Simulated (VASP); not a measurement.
# SnGeTe3 (R3c) in VASP: single point with r2SCAN

Aim: the single point of SnGeTe3 with r2SCAN.

Everything below comes from runs of VASP 6.6.1. Logs are shortened: lines on timing, memory, paths and dates and some standing lists are left out, and cuts for length are marked.

### Step 1. Starting point

The structure is trigonal, space group R3c (No. 161). Conventional cell: a = 7.456 Å, b = 7.456 Å, c = 20.430 Å, α = 90.00°, β = 90.00°, γ = 120.00°. Sn (site symmetry 3) is surrounded by 6 Te at 2.99 to 3.08 Å. Ge (site symmetry 3) has 6 Te at 2.90 to 2.99 Å as nearest neighbours. Te (site symmetry 1) is surrounded by 2 Ge at 2.90 to 2.99 Å and 2 Sn at 2.99 to 3.08 Å.

The cell was built by a generator and needn't be a form met in nature.

### Step 2. Single point, r2SCAN

The input, INCAR:

```
SYSTEM = SnGeTe3
PREC = Accurate
ENCUT = 520
EDIFF = 1E-6
ISMEAR = 0
SIGMA = 0.1
LREAL = .FALSE.
LASPH = .TRUE.
NELM = 150
ALGO = Normal
ISIF = 2
LWAVE = .FALSE.
LCHARG = .FALSE.
METAGGA = R2SCAN
LMIXTAU = .TRUE.
KPAR = 8
```

The input, KPOINTS:

```
regular mesh
0
G
  6 6 6
  0 0 0
```

The input, POSCAR:

```
SnGeTe3
1.0
    3.7279230000      2.1523170000      6.8098700000
   -3.7279230000      2.1523170000      6.8098700000
    0.0000000000     -4.3046350000      6.8098700000
Sn Ge Te
2 2 6
Direct
    0.7034080000      0.7034080000      0.7034080000
    0.2034080000      0.2034080000      0.2034080000
    0.5173760000      0.5173760000      0.5173760000
    0.0173760000      0.0173760000      0.0173760000
    0.1189850000      0.7861180000      0.4049350000
    0.4049350000      0.1189850000      0.7861180000
    0.7861180000      0.4049350000      0.1189850000
    0.2861180000      0.6189850000      0.9049350000
    0.9049350000      0.2861180000      0.6189850000
    0.6189850000      0.9049350000      0.2861180000
```

Potentials or basis: VASP PAW PBE potentials, release 64 (Sn_d, Ge_d, Te).

Command:

```
cat potpaw_PBE.64/Sn_d/POTCAR potpaw_PBE.64/Ge_d/POTCAR potpaw_PBE.64/Te/POTCAR > POTCAR
mpirun -np 8 vasp_std > vasp.out
```

OUTCAR:

```text
SYSTEM = SnGeTe3
   PREC = Accurate
   ENCUT = 520
   EDIFF = 1E-6
   ISMEAR = 0
   LREAL = .FALSE.
   LASPH = .TRUE.
   NELM = 150
   ISIF = 2
   METAGGA = R2SCAN

 ion  position               nearest neighbor table
   1  0.703  0.703  0.703-   5 2.99   6 2.99   7 2.99   8 3.08   9 3.08  10 3.08
   2  0.203  0.203  0.203-   8 2.99  10 2.99   9 2.99   5 3.08   7 3.08   6 3.08
   3  0.517  0.517  0.517-  10 2.90   9 2.90   8 2.90   6 2.99   5 2.99   7 2.99
   4  0.017  0.017  0.017-   6 2.90   7 2.90   5 2.90  10 2.99   8 2.99   9 2.99
   5  0.119  0.786  0.405-   4 2.90   3 2.99   1 2.99   2 3.08
   6  0.405  0.119  0.786-   4 2.90   3 2.99   1 2.99   2 3.08
   7  0.786  0.405  0.119-   4 2.90   3 2.99   1 2.99   2 3.08
   8  0.286  0.619  0.905-   3 2.90   4 2.99   2 2.99   1 3.08
   9  0.905  0.286  0.619-   3 2.90   4 2.99   2 2.99   1 3.08
  10  0.619  0.905  0.286-   3 2.90   4 2.99   2 2.99   1 3.08

  LATTYP: Found a trigonal (rhomboedric) cell.
 ALAT       =     8.0563147766
 COS(alpha) =     0.5717562738

  Lattice vectors:

 A1 = (   3.7279230000,   2.1523170000,   6.8098700000)
 A2 = (  -3.7279230000,   2.1523170000,   6.8098700000)
 A3 = (   0.0000000000,  -4.3046350000,   6.8098700000)

Analysis of symmetry for initial positions (statically):
=====================================================================
 Subroutine PRICEL returns:
 Original cell was already a primitive cell.

 Routine SETGRP: Setting up the symmetry group for a
 trigonal (rhombohedral) supercell.

 Subroutine GETGRP returns: Found  6 space group operations
 (whereof  3 operations were pure point group operations)
 out of a pool of 12 trial point group operations.

The static configuration has the point symmetry C_3 .
 The point group associated with its full space group is C_3v.

Analysis of symmetry for dynamics (positions and initial velocities):
=====================================================================
 Subroutine PRICEL returns:
 Original cell was already a primitive cell.

 Routine SETGRP: Setting up the symmetry group for a
 trigonal (rhombohedral) supercell.

 Subroutine GETGRP returns: Found  6 space group operations
 (whereof  3 operations were pure point group operations)
 out of a pool of 12 trial point group operations.

The dynamic configuration has the point symmetry C_3 .
 The point group associated with its full space group is C_3v.

 Subroutine INISYM returns: Found  6 space group operations
 (whereof  3 operations are pure point group operations),
 and found     1 'primitive' translations

----------------------------------------------------------------------------------------

                                     Primitive cell

  volume of cell :     327.8410

  direct lattice vectors                    reciprocal lattice vectors
     3.727923000  2.152317000  6.809870000     0.134122942  0.077435917  0.048948564
    -3.727923000  2.152317000  6.809870000    -0.134122942  0.077435917  0.048948564
     0.000000000 -4.304635000  6.809870000     0.000000000 -0.154871834  0.048948553

  length of vectors
     8.056314777  8.056314777  8.056315032     0.162423049  0.162423049  0.162423046

  position of ions in fractional coordinates (direct lattice)
     0.703408000  0.703408000  0.703408000
     0.203408000  0.203408000  0.203408000
     0.517376000  0.517376000  0.517376000
     0.017376000  0.017376000  0.017376000
     0.118985000  0.786118000  0.404935000
     0.404935000  0.118985000  0.786118000
     0.786118000  0.404935000  0.118985000
     0.286118000  0.618985000  0.904935000
     0.904935000  0.286118000  0.618985000
     0.618985000  0.904935000  0.286118000

  ion indices of the primitive-cell ions
   primitive index   ion index
                 1           1
                 2           2
                 3           3
                 4           4
                 5           5
                 6           6
                 7           7
                 8           8
                 9           9
                10          10

----------------------------------------------------------------------------------------

 KPOINTS: regular mesh

Automatic generation of k-mesh.
 Grid dimensions read from file:
 generate k-points for:    6    6    6

 Generating k-lattice:

  Cartesian coordinates                     Fractional coordinates (reciprocal lattice)
     0.022353824  0.012905986  0.008158094     0.166666667 -0.000000000 -0.000000000
    -0.022353824  0.012905986  0.008158094    -0.000000000  0.166666667 -0.000000000
     0.000000000 -0.025811972  0.008158092     0.000000000  0.000000000  0.166666667

  Length of vectors
     0.027070508  0.027070508  0.027070508

  Shift w.r.t. Gamma in fractional coordinates (k-lattice)
     0.000000000  0.000000000  0.000000000

 Subroutine IBZKPT returns following result:
 ===========================================

 Found     32 irreducible k-points:

 Following reciprocal coordinates:
            Coordinates               Weight
  0.000000  0.000000  0.000000      1.000000
  0.166667 -0.000000  0.000000      6.000000
  0.333333  0.000000  0.000000      6.000000
  0.500000  0.000000 -0.000000      3.000000
  0.166667  0.166667  0.000000      6.000000
  0.333333  0.166667  0.000000     12.000000
[... 16 lines left out ...]
  0.500000  0.500000  0.166667      6.000000
 -0.333333  0.500000  0.166667     12.000000
 [... further k-points ...]
   k-points           NKPTS =     32   k-points in BZ     NKDIM =     32   number of bands    NBANDS=     55
   number of dos      NEDOS =    301   number of ions     NIONS =     10
   total plane-waves  NPLWV = 216000
   dimension x,y,z NGX =    60 NGY =   60 NGZ =   60
   dimension x,y,z NGXF=   120 NGYF=  120 NGZF=  120
   ions per type =               2   2   6
   NGX,Y,Z   is equivalent  to a cutoff of  12.38, 12.38, 12.38 a.u.
   NGXF,Y,Z  is equivalent  to a cutoff of  24.76, 24.76, 24.76 a.u.
 SYSTEM =  SnGeTe3
   PREC   = accura    normal or accurate (medium, high low for compatibility)
   ISTART =      0    job   : 0-new  1-cont  2-samecut
   ICHARG =      2    charge: 1-file 2-atom 10-const
   ISPIN  =      1    spin polarized calculation?
   LNONCOLLINEAR =      F non collinear calculations
   LSORBIT =      F    spin-orbit coupling
   LASPH  =      T    aspherical Exc in radial PAW
   ENCUT  =  520.0 eV  38.22 Ry    6.18 a.u.  14.98 14.98 14.98*2*pi/ulx,y,z
   NELM   =    150;   NELMIN=  2; NELMDL= -5     # of ELM steps
   EDIFF  = 0.1E-05   stopping-criterion for ELM
   LREAL  =      F    real-space projection
   EDIFFG = 0.1E-04   stopping-criterion for IOM
   NSW    =      0    number of steps for IOM
   IBRION =     -1    ionic relax: 0-MD 1-quasi-New 2-CG
   NFREE  =      0    steps in history (QN), initial steepest desc. (CG)
   ISIF   =      2    stress and relaxation
   ISYM   =      2    0-nonsym 1-usesym 2-fastsym
   POTIM  = 0.5000    time-step for ionic-motion
   TEBEG  =    0.0;   TEEND  =   0.0 temperature during run
   PSTRESS=    0.0 pullay stress
   NELECT =      92.0000    total number of electrons
   NUPDOWN=      -1.0000    fix difference up-down
   EMIN   =  10.00;   EMAX   =-10.00  energy-range for DOS
   EFERMI =   0.00;   METHOD = LEGACY
   ISMEAR =     0;   SIGMA  =   0.10  broadening in eV -4-tet -1-fermi 0-gaus
   EFERMI_NEDOS =   21; number of points for ismear=-14 and -15
   IALGO  =     38    algorithm
   IMIX   =      4    mixing-type and parameters
     AMIX     =   0.40;   BMIX     =  1.00
     AMIX_MAG =   1.60;   BMIX_MAG =  1.00
  volume/ion in A,a.u.               =      32.78       221.24
  Fermi-wavevector in a.u.,A,eV,Ry     =   1.071806  2.025420 15.629950  1.148769
  Thomas-Fermi vector in A             =   2.207558
   LORBIT       =      0    0 simple, 1 ext, 2 COOP (PROOUT), +10 PAW based schemes
   METAGGA = R2SCAN    functional components
   LHFCALC =     F    Hartree Fock is set to
   AEXX    =    0.0000 exact exchange contribution
   IVDW    =     0    specifies the selected vdW correction
   LEPSILON=     F    determine dielectric tensor
   LRPA    =     F    only Hartree local field effects (RPA)
 non-spin polarized calculation
 Gauss-broadening in eV      SIGMA  =   0.10
  energy-cutoff  :      520.00
  volume of cell :      327.84
 maximum number of plane-waves:      8862
   NGX = 29   NGY = 29   NGZ = 29

 number of electron      92.0000004 magnetization

 Free energy of the ion-electron system (eV)
  ---------------------------------------------------
  ext. energy  EPLUGINS =         0.00000000
  ---------------------------------------------------
  free energy    TOTEN  =      -229.80091087 eV

  energy without entropy =     -229.78223898  energy(sigma->0) =     -229.79157493

 E-fermi :   4.8662     XC(G=0):  -9.5491

 val. band max:        4.8625095157   @ k =  -0.1667   0.1667   0.0000
 cond. band min:       4.8896590927   @ k =   0.5000   0.1667   0.0000
 fundamental gap:      0.0271495770
 Fermi energy:         4.8662381595

 k-point     1 :       0.0000    0.0000    0.0000
  band No.  band energies     occupation
      1     -20.4612      2.00000
      2     -20.4612      2.00000
      3     -20.4603      2.00000
      4     -20.4603      2.00000
      5     -20.4474      2.00000
      6     -20.4472      2.00000
[... 47 lines left out ...]
     54       8.1316      0.00000
     55       8.6904      0.00000

 k-point     2 :       0.1667   -0.0000    0.0000
  band No.  band energies     occupation
      1     -20.4611      2.00000
      2     -20.4611      2.00000
      3     -20.4604      2.00000
      4     -20.4604      2.00000
      5     -20.4474      2.00000
      6     -20.4472      2.00000
[... 47 lines left out ...]
     54       8.2084      0.00000
     55       8.4980      0.00000
[... 1216 lines left out ...]
     54       8.2361      0.00000
     55       8.8748      0.00000

 k-point    24 :      -0.3333    0.5000    0.1667
  band No.  band energies     occupation
      1     -20.4611      2.00000
      2     -20.4609      2.00000
      3     -20.4606      2.00000
      4     -20.4604      2.00000
      5     -20.4473      2.00000
      6     -20.4473      2.00000
[... 47 lines left out ...]
     54       8.0583      0.00000
     55       8.7268      0.00000

 [... further k-points ...]
[... 5 lines left out ...]
  --------------------------------------------------------------------------------------
  -------------------------------------------------------------------------------------
  Total       -2.2623199     -2.2623199     -1.8621436      0.0000000      0.0000001      0.0000000
  in kB      -11.0560831    -11.0560829     -9.1003994      0.0000000      0.0000004      0.0000000
  external PRESSURE =     -10.4041885 kB  Pullay stress =       0.0000000 kB

 VOLUME and BASIS-vectors are now :
 -----------------------------------------------------------------------------
  energy-cutoff  :      520.00
  volume of cell :      327.84
      direct lattice vectors                 reciprocal lattice vectors
     3.727923000  2.152317000  6.809870000     0.134122942  0.077435917  0.048948564
    -3.727923000  2.152317000  6.809870000    -0.134122942  0.077435917  0.048948564
     0.000000000 -4.304635000  6.809870000     0.000000000 -0.154871834  0.048948553

 POSITION                                       TOTAL-FORCE (eV/Angst)
 -----------------------------------------------------------------------------------
      0.00000     -0.00000     14.37035        -0.000000     -0.000000      0.002676
      0.00000     -0.00000      4.15555        -0.000000     -0.000000      0.002676
      0.00000     -0.00000     10.56979        -0.000000     -0.000000      0.067538
      0.00000     -0.00000      0.35498        -0.000000     -0.000000      0.067538
     -2.48702      0.20497      8.92119        -0.058705     -0.031602     -0.023405
      1.06600     -2.25631      8.92119         0.056720     -0.035039     -0.023405
      1.42102      2.05134      8.92119         0.001984      0.066641     -0.023405
     -1.24090     -1.94735     12.32612         0.058705     -0.031602     -0.023405
      2.30690     -0.10098     12.32612        -0.001984      0.066641     -0.023405
     -1.06600      2.04833     12.32612        -0.056720     -0.035039     -0.023405
 -----------------------------------------------------------------------------------
    total drift:                               -0.000000     -0.000000     -0.000067

  FREE ENERGIE OF THE ION-ELECTRON SYSTEM (eV)
  ---------------------------------------------------
  free  energy   TOTEN  =      -229.8009108658 eV

  energy  without entropy=     -229.7822389846  energy(sigma->0) =     -229.79157493
```

It took 9.9 min on 8 MPI ranks of Intel Xeon Platinum 8559C (Emerald Rapids), shared host; peak memory 0.87 GiB.

Results:

```yaml
Free_energy: -229.8009 eV
Pressure: -1.0 GPa
Largest_force: 0.071 eV/Å
Band_gap_on_the_k_mesh: none (metal or under the smearing width)
```

Forces in eV/Å, atoms in the order of the input:
```
Sn   0.000  0.000  0.003
Sn   0.000  0.000  0.003
Ge   0.000  0.000  0.068
Ge   0.000  0.000  0.068
Te  -0.059 -0.032 -0.023
Te   0.057 -0.035 -0.023
Te   0.002  0.067 -0.023
Te   0.059 -0.032 -0.023
Te  -0.002  0.067 -0.023
Te  -0.057 -0.035 -0.023
```

Levels at points of the mesh, in eV from the Fermi level:
| k point | band 43 | band 44 | band 45 | band 46 | band 47 | band 48 | band 49 | band 50 |
| --- | --- | --- | --- | --- | --- | --- | --- | --- |
| (0.00, 0.00, 0.00) | -0.86 | -0.74 | -0.74 | 0.15 | 0.42 | 1.17 | 1.88 | 1.88 |
| (0.50, 0.00, 0.00) | -0.92 | -0.92 | -0.38 | -0.38 | 0.10 | 0.10 | 2.58 | 2.58 |
| (0.50, 0.50, 0.00) | -1.03 | -0.77 | -0.26 | -0.20 | 0.25 | 0.26 | 1.68 | 1.99 |
| (0.50, 0.50, 0.50) | -0.83 | -0.83 | -0.83 | -0.83 | 0.43 | 0.43 | 2.93 | 2.93 |

Caveat: the PAW data sets were made with another functional, which shifts forces and pressure a little. Spin-orbit coupling is left out, which matters for the levels of Te.
